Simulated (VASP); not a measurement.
Computed with PBE GGA, VASP's PBE PAW potentials (set 64) (plane waves; VASP 6.6.1).

VASP input:

### INCAR
```
ALGO=Normal
EDIFF=1E-7
ENCUT=400
GGA=PE
IBRION=6
ISIF=2
ISMEAR=1
LASPH=T
LCHARG=F
LMAXMIX=6
LPHON_DISPERSION=T
LREAL=F
LWAVE=F
NELM=100
NFREE=2
NSW=1
POTIM=0.015
PREC=Accurate
SIGMA=0.1
SYSTEM=Au
```

POSCAR:
```
Au
1
    0.0000000000     8.2532939372     8.2532939372
    8.2532939372     0.0000000000     8.2532939372
    8.2532939372     8.2532939372     0.0000000000
Au
64
Direct
  0.0000000000   0.0000000000   0.0000000000
  0.0000000000   0.0000000000   0.2500000000
  0.0000000000   0.0000000000   0.5000000000
  0.0000000000   0.0000000000   0.7500000000
  0.0000000000   0.2500000000   0.0000000000
  0.0000000000   0.2500000000   0.2500000000
  0.0000000000   0.2500000000   0.5000000000
  0.0000000000   0.2500000000   0.7500000000
  0.0000000000   0.5000000000   0.0000000000
  0.0000000000   0.5000000000   0.2500000000
  0.0000000000   0.5000000000   0.5000000000
  0.0000000000   0.5000000000   0.7500000000
  0.0000000000   0.7500000000   0.0000000000
  0.0000000000   0.7500000000   0.2500000000
  0.0000000000   0.7500000000   0.5000000000
  0.0000000000   0.7500000000   0.7500000000
  0.2500000000   0.0000000000   0.0000000000
  0.2500000000   0.0000000000   0.2500000000
  0.2500000000   0.0000000000   0.5000000000
  0.2500000000   0.0000000000   0.7500000000
  0.2500000000   0.2500000000   0.0000000000
  0.2500000000   0.2500000000   0.2500000000
  0.2500000000   0.2500000000   0.5000000000
  0.2500000000   0.2500000000   0.7500000000
  0.2500000000   0.5000000000   0.0000000000
  0.2500000000   0.5000000000   0.2500000000
  0.2500000000   0.5000000000   0.5000000000
  0.2500000000   0.5000000000   0.7500000000
  0.2500000000   0.7500000000   0.0000000000
  0.2500000000   0.7500000000   0.2500000000
  0.2500000000   0.7500000000   0.5000000000
  0.2500000000   0.7500000000   0.7500000000
  0.5000000000   0.0000000000   0.0000000000
  0.5000000000   0.0000000000   0.2500000000
  0.5000000000   0.0000000000   0.5000000000
  0.5000000000   0.0000000000   0.7500000000
  0.5000000000   0.2500000000   0.0000000000
  0.5000000000   0.2500000000   0.2500000000
  0.5000000000   0.2500000000   0.5000000000
  0.5000000000   0.2500000000   0.7500000000
  0.5000000000   0.5000000000   0.0000000000
  0.5000000000   0.5000000000   0.2500000000
  0.5000000000   0.5000000000   0.5000000000
  0.5000000000   0.5000000000   0.7500000000
  0.5000000000   0.7500000000   0.0000000000
  0.5000000000   0.7500000000   0.2500000000
  0.5000000000   0.7500000000   0.5000000000
  0.5000000000   0.7500000000   0.7500000000
  0.7500000000   0.0000000000   0.0000000000
  0.7500000000   0.0000000000   0.2500000000
  0.7500000000   0.0000000000   0.5000000000
  0.7500000000   0.0000000000   0.7500000000
  0.7500000000   0.2500000000   0.0000000000
  0.7500000000   0.2500000000   0.2500000000
  0.7500000000   0.2500000000   0.5000000000
  0.7500000000   0.2500000000   0.7500000000
  0.7500000000   0.5000000000   0.0000000000
  0.7500000000   0.5000000000   0.2500000000
  0.7500000000   0.5000000000   0.5000000000
  0.7500000000   0.5000000000   0.7500000000
  0.7500000000   0.7500000000   0.0000000000
  0.7500000000   0.7500000000   0.2500000000
  0.7500000000   0.7500000000   0.5000000000
  0.7500000000   0.7500000000   0.7500000000
```

### KPOINTS
```
Automatic mesh
0
Gamma
3 3 3
0 0 0
```

### QPOINTS
```
k-points along high-symmetry lines
13
Line-mode
Cartesian
  0.000000   0.000000   0.000000 ! GAMMA
  0.000000   0.242327   0.000000 ! X

  0.000000   0.242327   0.000000 ! X
  0.060582   0.242327   0.060582 ! U

  0.181746   0.181746  -0.000000 ! K
  0.000000   0.000000   0.000000 ! GAMMA

  0.000000   0.000000   0.000000 ! GAMMA
  0.121164   0.121164   0.121164 ! L

  0.121164   0.121164   0.121164 ! L
  0.121164   0.242327  -0.000000 ! W

  0.121164   0.242327  -0.000000 ! W
  0.000000   0.242327   0.000000 ! X
```

POTCAR, in this order: Au (PBE.64 set). Program: vasp_std.

Output

### OUTCAR
```
 ion  position               nearest neighbor table
   1  0.000  0.000  0.000-   2 2.92   4 2.92   5 2.92   8 2.92  13 2.92  14 2.92  17 2.92  20 2.92
                            29 2.92  49 2.92  50 2.92  53 2.92
   2  0.000  0.000  0.250-   1 2.92   3 2.92   5 2.92   6 2.92  14 2.92  15 2.92  17 2.92  18 2.92
                            30 2.92  50 2.92  51 2.92  54 2.92
   3  0.000  0.000  0.500-   2 2.92   4 2.92   6 2.92   7 2.92  15 2.92  16 2.92  18 2.92  19 2.92
                            31 2.92  51 2.92  52 2.92  55 2.92
   4  0.000  0.000  0.750-   1 2.92   3 2.92   7 2.92   8 2.92  13 2.92  16 2.92  19 2.92  20 2.92
                            32 2.92  49 2.92  52 2.92  56 2.92
   5  0.000  0.250  0.000-   1 2.92   2 2.92   6 2.92   8 2.92   9 2.92  12 2.92  17 2.92  21 2.92
                            24 2.92  53 2.92  54 2.92  57 2.92
   6  0.000  0.250  0.250-   2 2.92   3 2.92   5 2.92   7 2.92   9 2.92  10 2.92  18 2.92  21 2.92
                            22 2.92  54 2.92  55 2.92  58 2.92
   7  0.000  0.250  0.500-   3 2.92   4 2.92   6 2.92   8 2.92  10 2.92  11 2.92  19 2.92  22 2.92
                            23 2.92  55 2.92  56 2.92  59 2.92
   8  0.000  0.250  0.750-   1 2.92   4 2.92   5 2.92   7 2.92  11 2.92  12 2.92  20 2.92  23 2.92
                            24 2.92  53 2.92  56 2.92  60 2.92
   9  0.000  0.500  0.000-   5 2.92   6 2.92  10 2.92  12 2.92  13 2.92  16 2.92  21 2.92  25 2.92
                            28 2.92  57 2.92  58 2.92  61 2.92
  10  0.000  0.500  0.250-   6 2.92   7 2.92   9 2.92  11 2.92  13 2.92  14 2.92  22 2.92  25 2.92
                            26 2.92  58 2.92  59 2.92  62 2.92
  11  0.000  0.500  0.500-   7 2.92   8 2.92  10 2.92  12 2.92  14 2.92  15 2.92  23 2.92  26 2.92
                            27 2.92  59 2.92  60 2.92  63 2.92
  12  0.000  0.500  0.750-   5 2.92   8 2.92   9 2.92  11 2.92  15 2.92  16 2.92  24 2.92  27 2.92
                            28 2.92  57 2.92  60 2.92  64 2.92
  13  0.000  0.750  0.000-   1 2.92   4 2.92   9 2.92  10 2.92  14 2.92  16 2.92  25 2.92  29 2.92
                            32 2.92  49 2.92  61 2.92  62 2.92
  14  0.000  0.750  0.250-   1 2.92   2 2.92  10 2.92  11 2.92  13 2.92  15 2.92  26 2.92  29 2.92
                            30 2.92  50 2.92  62 2.92  63 2.92
  15  0.000  0.750  0.500-   2 2.92   3 2.92  11 2.92  12 2.92  14 2.92  16 2.92  27 2.92  30 2.92
                            31 2.92  51 2.92  63 2.92  64 2.92
  16  0.000  0.750  0.750-   3 2.92   4 2.92   9 2.92  12 2.92  13 2.92  15 2.92  28 2.92  31 2.92
                            32 2.92  52 2.92  61 2.92  64 2.92
  17  0.250  0.000  0.000-   1 2.92   2 2.92   5 2.92  18 2.92  20 2.92  21 2.92  24 2.92  29 2.92
                            30 2.92  33 2.92  36 2.92  45 2.92
  18  0.250  0.000  0.250-   2 2.92   3 2.92   6 2.92  17 2.92  19 2.92  21 2.92  22 2.92  30 2.92
                            31 2.92  33 2.92  34 2.92  46 2.92
  19  0.250  0.000  0.500-   3 2.92   4 2.92   7 2.92  18 2.92  20 2.92  22 2.92  23 2.92  31 2.92
                            32 2.92  34 2.92  35 2.92  47 2.92
  20  0.250  0.000  0.750-   1 2.92   4 2.92   8 2.92  17 2.92  19 2.92  23 2.92  24 2.92  29 2.92
...
```

### OSZICAR
```
       N       E                     dE             d eps       ncg     rms          rms(c)
DAV:   1     0.434444721458E+04    0.43444E+04   -0.30902E+05  3376   0.132E+03
DAV:   2    -0.392900240771E+02   -0.43837E+04   -0.41593E+04  3616   0.326E+02
DAV:   3    -0.219445463405E+03   -0.18016E+03   -0.17371E+03  3592   0.615E+01
DAV:   4    -0.222278093386E+03   -0.28326E+01   -0.28113E+01  3634   0.755E+00
DAV:   5    -0.222316808447E+03   -0.38715E-01   -0.38673E-01  3556   0.858E-01    0.685E+01
DAV:   6    -0.206504449942E+03    0.15812E+02   -0.40803E+01  3492   0.120E+01    0.442E+01
DAV:   7    -0.205500115415E+03    0.10043E+01   -0.61984E+00  3506   0.452E+00    0.152E+01
DAV:   8    -0.205305711272E+03    0.19440E+00   -0.88095E-01  3460   0.171E+00    0.231E+00
DAV:   9    -0.205304383002E+03    0.13283E-02   -0.47804E-03  3554   0.123E-01    0.164E-01
DAV:  10    -0.205304937553E+03   -0.55455E-03   -0.36088E-04  3546   0.406E-02    0.324E-02
DAV:  11    -0.205304943369E+03   -0.58163E-05   -0.57390E-05  3546   0.131E-02    0.406E-03
DAV:  12    -0.205304942866E+03    0.50342E-06   -0.67959E-07  3204   0.156E-03    0.538E-03
DAV:  13    -0.205304941214E+03    0.16516E-05   -0.55478E-08  1862   0.456E-04    0.138E-03
DAV:  14    -0.205304941165E+03    0.49324E-07   -0.40936E-09  1782   0.982E-05
   1 F= -.20530494E+03 E0= -.20531078E+03  d E =0.175029E-01
 Found     1 degrees of freedom:
       N       E                     dE             d eps       ncg     rms          rms(c)
DAV:   1    -0.205303134594E+03    0.18066E-02   -0.14479E+00  5088   0.154E+00    0.995E-02
DAV:   2    -0.205304365052E+03   -0.12305E-02   -0.12336E-02  5272   0.193E-01    0.659E-02
DAV:   3    -0.205304310078E+03    0.54974E-04   -0.21602E-04  5338   0.224E-02    0.492E-02
DAV:   4    -0.205304269454E+03    0.40624E-04   -0.20945E-04  5240   0.187E-02    0.101E-02
DAV:   5    -0.205304269751E+03   -0.29699E-06   -0.43827E-06  5330   0.671E-03    0.743E-03
DAV:   6    -0.205304269326E+03    0.42457E-06   -0.55607E-07  5256   0.243E-03    0.443E-03
DAV:   7    -0.205304268781E+03    0.54557E-06   -0.29380E-06  5162   0.210E-03    0.568E-04
DAV:   8    -0.205304268784E+03   -0.35798E-08   -0.48702E-08  3064   0.473E-04
   2 F= -.20530427E+03 E0= -.20531010E+03  d E =0.174986E-01
       N       E                     dE             d eps       ncg     rms          rms(c)
DAV:   1    -0.205300281272E+03    0.39875E-02   -0.51528E+00  5064   0.274E+00    0.192E-01
DAV:   2    -0.205304598229E+03   -0.43170E-02   -0.43277E-02  5282   0.362E-01    0.129E-01
DAV:   3    -0.205304400724E+03    0.19751E-03   -0.76602E-04  5344   0.421E-02    0.930E-02
DAV:   4    -0.205304274825E+03    0.12590E-03   -0.76797E-04  5234   0.356E-02    0.197E-02
DAV:   5    -0.205304272589E+03    0.22359E-05   -0.16154E-05  5296   0.121E-02    0.137E-02
DAV:   6    -0.205304270514E+03    0.20753E-05   -0.27419E-06  5282   0.450E-03    0.770E-03
DAV:   7    -0.205304268778E+03    0.17355E-05   -0.93902E-06  5192   0.375E-03    0.101E-03
DAV:   8    -0.205304268787E+03   -0.89349E-08   -0.16210E-07  3778   0.831E-04
   3 F= -.20530427E+03 E0= -.20531010E+03  d E =0.174986E-01
```

### OUTCAR
```
------------------------ aborting loop because EDIFF is reached ----------------------------------------
  FORCE on cell =-STRESS in cart. coord.  units (eV):
  Direction    XX          YY          ZZ          XY          YZ          ZX
  --------------------------------------------------------------------------------------
  Total       22.8119653     22.8114940     22.8114940      0.0000000      0.0000000      0.0000000
  in kB       32.5058368     32.5051652     32.5051652      0.0000000      0.0000000      0.0000000
  external PRESSURE =      32.5053891 kB  Pullay stress =       0.0000000 kB
  volume of cell :     1124.38
      direct lattice vectors                 reciprocal lattice vectors
     0.000000000  8.253293937  8.253293937    -0.060581872  0.060581872  0.060581872
     8.253293937  0.000000000  8.253293937     0.060581872 -0.060581872  0.060581872
     8.253293937  8.253293937  0.000000000     0.060581872  0.060581872 -0.060581872
 POSITION                                       TOTAL-FORCE (eV/Angst)
 -----------------------------------------------------------------------------------
     -0.01500      0.00000      0.00000         0.090197     -0.000000      0.000000
      2.06332      2.06332      0.00000        -0.013138     -0.016493      0.000000
      4.12665      4.12665      0.00000         0.001532      0.001871      0.000000
      6.18997      6.18997      0.00000        -0.013780     -0.017388      0.000000
      2.06332      0.00000      2.06332        -0.013138     -0.000000     -0.016493
      4.12665      2.06332      2.06332        -0.000600     -0.000206     -0.000206
      6.18997      4.12665      2.06332        -0.000220     -0.000209      0.000168
      8.25329      6.18997      2.06332         0.005708      0.000030     -0.000030
      4.12665      0.00000      4.12665         0.001532     -0.000000      0.001871
      6.18997      2.06332      4.12665        -0.000220      0.000168     -0.000209
      8.25329      4.12665      4.12665        -0.000040     -0.000000      0.000000
     10.31662      6.18997      4.12665        -0.000219      0.000167     -0.000206
      6.18997      0.00000      6.18997        -0.013780     -0.000000     -0.017388
      8.25329      2.06332      6.18997         0.005708     -0.000030      0.000030
     10.31662      4.12665      6.18997        -0.000219     -0.000206      0.000167
     12.37994      6.18997      6.18997        -0.000593     -0.000210     -0.000210
      0.00000      2.06332      2.06332         0.005708     -0.000030     -0.000030
      2.06332      4.12665      2.06332        -0.000219     -0.000206     -0.000167
      4.12665      6.18997      2.06332        -0.000593     -0.000210      0.000210
      6.18997      8.25329      2.06332        -0.013780     -0.000000      0.017388
      2.06332      2.06332      4.12665        -0.000219     -0.000167     -0.000206
      4.12665      4.12665      4.12665         0.000366     -0.000000      0.000000
      6.18997      6.18997      4.12665        -0.000220     -0.000168      0.000209
      8.25329      8.25329      4.12665         0.000451     -0.000000     -0.000012
      4.12665      2.06332      6.18997        -0.000593      0.000210     -0.000210
      6.18997      4.12665      6.18997        -0.000220      0.000209     -0.000168
      8.25329      6.18997      6.18997         0.000015      0.000002      0.000002
     10.31662      8.25329      6.18997         0.000004     -0.000000      0.000175
      6.18997      2.06332      8.25329        -0.013780      0.017388      0.000000
      8.25329      4.12665      8.25329         0.000451     -0.000012      0.000000
     10.31662      6.18997      8.25329         0.000004      0.000175      0.000000
     12.37994      8.25329      8.25329        -0.003878     -0.000000      0.000000
      0.00000      4.12665      4.12665        -0.000040     -0.000000     -0.000000
      2.06332      6.18997      4.12665        -0.000219      0.000167      0.000206
      4.12665      8.25329      4.12665         0.001532     -0.000000     -0.001871
      6.18997     10.31662      4.12665        -0.000220      0.000168      0.000209
      2.06332      4.12665      6.18997        -0.000219      0.000206      0.000167
      4.12665      6.18997      6.18997        -0.000600      0.000206      0.000206
      6.18997      8.25329      6.18997         0.000010     -0.000000     -0.000180
      8.25329     10.31662      6.18997         0.000015     -0.000002      0.000002
      4.12665      4.12665      8.25329         0.001532     -0.001871      0.000000
      6.18997      6.18997      8.25329         0.000010     -0.000180      0.000000
      8.25329      8.25329      8.25329         0.001928     -0.000000      0.000000
     10.31662     10.31662      8.25329         0.000004     -0.000175      0.000000
      6.18997      4.12665     10.31662        -0.000220      0.000209      0.000168
      8.25329      6.18997     10.31662         0.000015      0.000002     -0.000002
     10.31662      8.25329     10.31662         0.000004     -0.000000     -0.000175
     12.37994     10.31662     10.31662        -0.000593      0.000210      0.000210
      0.00000      6.18997      6.18997         0.005708      0.000030      0.000030
      2.06332      8.25329      6.18997        -0.013138     -0.000000      0.016493
      4.12665     10.31662      6.18997        -0.000600     -0.000206      0.000206
      6.18997     12.37994      6.18997        -0.000220     -0.000209     -0.000168
      2.06332      6.18997      8.25329        -0.013138      0.016493      0.000000
      4.12665      8.25329      8.25329        -0.003822     -0.000000      0.000000
      6.18997     10.31662      8.25329         0.000010      0.000180      0.000000
      8.25329     12.37994      8.25329         0.000451      0.000012      0.000000
      4.12665      6.18997     10.31662        -0.000600      0.000206     -0.000206
      6.18997      8.25329     10.31662         0.000010     -0.000000      0.000180
      8.25329     10.31662     10.31662         0.000015     -0.000002     -0.000002
     10.31662     12.37994     10.31662        -0.000219      0.000206     -0.000167
      6.18997      6.18997     12.37994        -0.000220     -0.000168     -0.000209
      8.25329      8.25329     12.37994         0.000451     -0.000000      0.000012
     10.31662     10.31662     12.37994        -0.000219     -0.000167      0.000206
     12.37994     12.37994     12.37994         0.000366     -0.000000      0.000000
 -----------------------------------------------------------------------------------
    total drift:                                0.000737     -0.000000     -0.000000
  FREE ENERGIE OF THE ION-ELECTRON SYSTEM (eV)
  ---------------------------------------------------
  free  energy   TOTEN  =      -205.3042687874 eV

  energy  without entropy=     -205.3217673727  energy(sigma->0) =     -205.31010165
```
(Selected blocks of OUTCAR.)

The cell is a supercell, built from Au (fcc).
